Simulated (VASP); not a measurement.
Input for VASP

### KPOINTS
```
Automatic mesh
0
Gamma
9 9 7
0 0 0
```

### INCAR
```
SYSTEM = NbB2
PREC = Accurate
ENCUT = 520
EDIFF = 1E-6
NELM = 100
ALGO = Normal
LREAL = .FALSE.
LASPH = .TRUE.
ISMEAR = 1
SIGMA = 0.1
GGA = PE
LMAXMIX = 4
LWAVE = .FALSE.
LCHARG = .FALSE.
ISIF = 2
IBRION = 0
NSW = 3
TEBEG = 300
```

### POSCAR
```
NbB2
1
    3.1110900000     0.0000000000     0.0000000000
   -1.5555450000     2.6942830000     0.0000000000
    0.0000000000     0.0000000000     3.3452100000
Nb B
1 2
Direct
  0.0000000000   0.0000000000   0.0000000000
  0.3333330000   0.6666670000   0.5000000000
  0.6666670000   0.3333330000   0.5000000000
```

POTCAR, in this order: Nb_sv B (PBE.64 set). Program: vasp_std.

What VASP printed:

File standard output:
```
 POSCAR found type information on POSCAR NbB
 POSCAR found :  2 types and       3 ions
 Reading from existing POTCAR

 -----------------------------------------------------------------------------
|                                                                             |
|     EEEEEEE  RRRRRR   RRRRRR   OOOOOOO  RRRRRR      ###     ###     ###     |
|     E        R     R  R     R  O     O  R     R     ###     ###     ###     |
|     E        R     R  R     R  O     O  R     R     ###     ###     ###     |
|     EEEEE    RRRRRR   RRRRRR   O     O  RRRRRR       #       #       #      |
|     E        R   R    R   R    O     O  R   R                               |
|     E        R    R   R    R   O     O  R    R      ###     ###     ###     |
|     EEEEEEE  R     R  R     R  OOOOOOO  R     R     ###     ###     ###     |
|                                                                             |
|     Fatal error! IBRION=0, but no entry for POTIM on file INCAR. MUST       |
|     be specified!                                                           |
|                                                                             |
|       ---->  I REFUSE TO CONTINUE WITH THIS SICK JOB ... BYE!!! <----       |
|                                                                             |
 -----------------------------------------------------------------------------
```

Question: From input and log, find the fault in this run and mend it.

Answer: The cause: molecular dynamics (IBRION = 0) was asked for without POTIM. VASP stops with an error: Fatal error! IBRION=0, but no entry for POTIM on file INCAR. MUST be specified! ----> I REFUSE TO CONTINUE WITH THIS SICK JOB ... BYE!!! <---- To mend it, set POTIM to the time step in fs (1 to 2 fs suits most solids). The plain static run on this cell (PBE GGA, plane waves, VASP's PBE PAW potentials (set 64)) converges, and its OSZICAR ends with
```
   1 F= -.25821958E+02 E0= -.25821759E+02  d E =-.596357E-03
```

The structure comes from a computed database's NbB2 entry (P6/mmm); how it stands against other phases isn't given here. The cell was not relaxed at this level.
